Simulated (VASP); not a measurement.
Output of a VASP run:

### OSZICAR
```
       N       E                     dE             d eps       ncg     rms          rms(c)
DAV:   1     0.170452463188E+03    0.17045E+03   -0.95729E+03   424   0.113E+03
DAV:   2     0.214794104610E+01   -0.16830E+03   -0.16541E+03   438   0.347E+02
DAV:   3    -0.103532926548E+02   -0.12501E+02   -0.12358E+02   689   0.870E+01
DAV:   4    -0.106176815018E+02   -0.26439E+00   -0.26276E+00   471   0.104E+01
DAV:   5    -0.106216569473E+02   -0.39754E-02   -0.39749E-02   492   0.110E+00    0.111E+01
DAV:   6    -0.976969879227E+01    0.85196E+00   -0.43112E+00   474   0.195E+01    0.433E+00
DAV:   7    -0.969588672471E+01    0.73812E-01   -0.75330E-01   454   0.695E+00    0.428E+00
DAV:   8    -0.966864474546E+01    0.27242E-01   -0.13509E-01   453   0.300E+00    0.166E+00
DAV:   9    -0.966446065336E+01    0.41841E-02   -0.24576E-02   424   0.126E+00    0.458E-01
DAV:  10    -0.966395451953E+01    0.50613E-03   -0.40640E-03   468   0.418E-01    0.152E-01
DAV:  11    -0.966414266264E+01   -0.18814E-03   -0.20968E-04   469   0.101E-01    0.118E-01
DAV:  12    -0.966442863126E+01   -0.28597E-03   -0.10602E-04   496   0.707E-02    0.899E-02
DAV:  13    -0.966471514087E+01   -0.28651E-03   -0.12295E-04   465   0.726E-02    0.571E-02
DAV:  14    -0.966479596028E+01   -0.80819E-04   -0.18955E-04   480   0.857E-02    0.318E-02
DAV:  15    -0.966480278873E+01   -0.68285E-05   -0.55464E-05   470   0.560E-02    0.248E-02
DAV:  16    -0.966481305783E+01   -0.10269E-04   -0.39464E-06   369   0.162E-02    0.738E-03
DAV:  17    -0.966481429467E+01   -0.12368E-05   -0.14856E-06   267   0.810E-03    0.258E-03
DAV:  18    -0.966481433037E+01   -0.35695E-07   -0.12706E-07   210   0.310E-03
   1 F= -.96648143E+01 E0= -.96496092E+01  d E =-.304103E-01  mag=     0.3114
```

**OUTCAR**
```
------------------------ aborting loop because EDIFF is reached ----------------------------------------
  FORCE on cell =-STRESS in cart. coord.  units (eV):
  Direction    XX          YY          ZZ          XY          YZ          ZX
  --------------------------------------------------------------------------------------
  Total       -1.4893367     -1.4893367     -2.0811419      0.0000000     -0.0000000     -0.0000000
  in kB      -64.8155584    -64.8155584    -90.5707724      0.0000000     -0.0000000     -0.0000000
  external PRESSURE =     -73.4006298 kB  Pullay stress =       0.0000000 kB
  volume of cell :       36.81
      direct lattice vectors                 reciprocal lattice vectors
     3.002583000  0.000000000  0.000000000     0.333046580  0.000000000  0.000000000
     0.000000000  3.002583000  0.000000000     0.000000000  0.333046580  0.000000000
     0.000000000  0.000000000  4.083515000     0.000000000  0.000000000  0.244887064
 POSITION                                       TOTAL-FORCE (eV/Angst)
 -----------------------------------------------------------------------------------
      1.50129      1.50129      2.04176         0.000000      0.000000      0.000000
      0.00000      0.00000      0.00000         0.000000      0.000000      0.000000
 -----------------------------------------------------------------------------------
    total drift:                                0.000000     -0.000000     -0.000000
  FREE ENERGIE OF THE ION-ELECTRON SYSTEM (eV)
  ---------------------------------------------------
  free  energy   TOTEN  =        -9.6648143304 eV

  energy  without entropy=       -9.6344040156  energy(sigma->0) =       -9.64960917

 total charge

# of ion       s       p       d       tot
------------------------------------------
    1        2.167   6.066   1.967  10.200
    2        0.859   0.569   9.216  10.644
--------------------------------------------------
tot          3.026   6.635  11.183  20.844

 magnetization (x)

# of ion       s       p       d       tot
------------------------------------------
    1        0.002   0.008   0.183   0.194
    2       -0.002   0.020   0.011   0.030
--------------------------------------------------
tot          0.000   0.029   0.194   0.223
```
(Selected blocks of OUTCAR.)

### POSCAR
```
TiHg
1
    3.0025830000     0.0000000000     0.0000000000
    0.0000000000     3.0025830000     0.0000000000
    0.0000000000     0.0000000000     4.0835150000
Ti Hg
1 1
Direct
  0.5000000000   0.5000000000   0.5000000000
  0.0000000000   0.0000000000   0.0000000000
```

Task: Write an INCAR and KPOINTS that could have produced this output.

Result: One answer among several that fit: the input of the run itself, LDA (Ceperley-Alder, Perdew-Zunger), plane waves, VASP's LDA PAW potentials (set 64).

**INCAR**
```
SYSTEM=TiHg
PREC=Accurate; ENCUT=300; LREAL=.FALSE.
LASPH=.TRUE.
EDIFF=1E-6; NELM=100; ALGO=Normal
LMAXMIX=6
ISMEAR=-1; SIGMA=0.05
ISPIN=2
ISIF=2
LWAVE=.FALSE.; LCHARG=.FALSE.; LORBIT=11
```

KPOINTS:
```
K-points
0
gamma
3 3 2
```

POTCAR, in this order: Ti_sv Hg (LDA.64 set). Program: vasp_std. The INCAR's line for the spin-polarised start is left out here.

At this cut-off the stress carries a Pulay error, which pulls relaxed volumes low.  The run has a spin-polarised start.

The structure comes from a computed database's TiHg entry (P4/mmm); how it stands against other phases isn't given here. The cell was not relaxed at this level. The k-mesh is coarse (spacing up to 0.77 per Å, 2π included), so the numbers may not be converged in it. The run is one of a series of settings (KPOINTS 3×3×2 Γ-centred mesh against the base run), some of them coarse on purpose.
